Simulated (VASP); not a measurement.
A cell of Mo (bcc) near equilibrium:

```
CELL_PARAMETERS angstrom
     -1.58000     1.58000     1.58000
      1.58000    -1.58000     1.58000
      1.58000     1.58000    -1.58000
ATOMIC_POSITIONS crystal
  Mo 0.00000 0.00000 0.00000
```

Level of theory: PBE GGA, VASP's PBE PAW potentials (set 64) (plane waves; VASP).

```json
[
 {"run": "as it is", "ΔE (meV/atom)": "0.0", "σxx": "0.50", "σyy": "0.50", "σzz": "0.50", "largest shear component, with its sign (GPa)": "0.00", "largest force (eV/Å)": "0.000"},
 {"run": "after one change", "ΔE (meV/atom)": "6.6", "σxx": "2.84", "σyy": "2.84", "σzz": "8.30", "largest shear component, with its sign (GPa)": "0.00", "largest force (eV/Å)": "0.000"}
]
```
Stress is in GPa, positive when the cell is compressed.

**Question.** Name the change that produced these shifts.
(A) isotropic strain of +1.0 %
(B) uniaxial strain of -1.5 % along z
(C) uniaxial strain of +2.0 % along x
(D) isotropic strain of +3.0 %

**Answer.** B, uniaxial strain of -1.5 % along z

The compound is Mo in the bcc structure.
